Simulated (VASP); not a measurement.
VASP runs on AsAu$_{3}$ (a trial cell in the D03 structure, space group Fm-3m) share one base input (PBE GGA, plane waves, VASP's PBE PAW potentials (set 64)) and change the settings named in each case.

File POSCAR:
```
AsAu3
1
    0.0000000000     3.4412440000     3.4412440000
    3.4412440000     0.0000000000     3.4412440000
    3.4412440000     3.4412440000     0.0000000000
As Au
1 3
Direct
  0.0000000000   0.0000000000   0.0000000000
  0.5000000000   0.5000000000   0.5000000000
  0.2500000000   0.2500000000   0.2500000000
  0.7500000000   0.7500000000   0.7500000000
```

KPOINTS:
```
Automatic mesh
0
Gamma
5 5 5
0 0 0
```

### INCAR
```
SYSTEM = AsAu3
PREC = Accurate
ENCUT = 400
EDIFF = 1E-6
NELM = 100
ALGO = Normal
LREAL = .FALSE.
LASPH = .TRUE.
ISMEAR = 0
SIGMA = 0.05
GGA = PE
LMAXMIX = 6
LWAVE = .FALSE.
LCHARG = .FALSE.
ISIF = 2
```

POTCAR, in this order: As Au (PBE.64 set). Program: vasp_std.

```csv
change,E(σ→0) (eV/atom),pressure (GPa),−TS (eV)
base run,-3.2793,-8.43,-0.0123
SIGMA = 0.3,-3.2859,-8.44,-0.1479
"ISMEAR = 2, SIGMA = 0.01",-3.2786,-8.52,-0.0003
ISMEAR = 1,-3.2789,-8.45,-0.0043
"ISMEAR = 1, SIGMA = 0.2",-3.2812,-8.42,-0.0239
"ISMEAR = 2, SIGMA = 0.1",-3.2794,-8.43,-0.0061
ISMEAR = 2,-3.2788,-8.46,-0.0032
"ISMEAR = -5, SIGMA removed",-3.3132,-8.75,0.0000
"ISMEAR = -4, SIGMA removed",-3.2436,-8.30,0.0000
```
 Unless said otherwise, spin-orbit coupling is left out, though it shifts the bands of the heavy elements here.

Left out are runs that ran out of time, are held back, or changed the cell or the kind of run, fixed moments of cells without a moment, rows past the twelfth, gaps on odd meshes, pressures of charged cells and columns that move by less than the noise.

The structure was generated: AsAu3 was put into the D03 type (Fm-3m), which need not be its known phase. The cell was not relaxed at this level. The 5×5×5 mesh is coarse for a metal: the gap in energy between the two tetrahedron runs (ISMEAR = -5 and -4), and between them and the smeared runs, is mostly an error of the mesh and should shrink on denser ones.
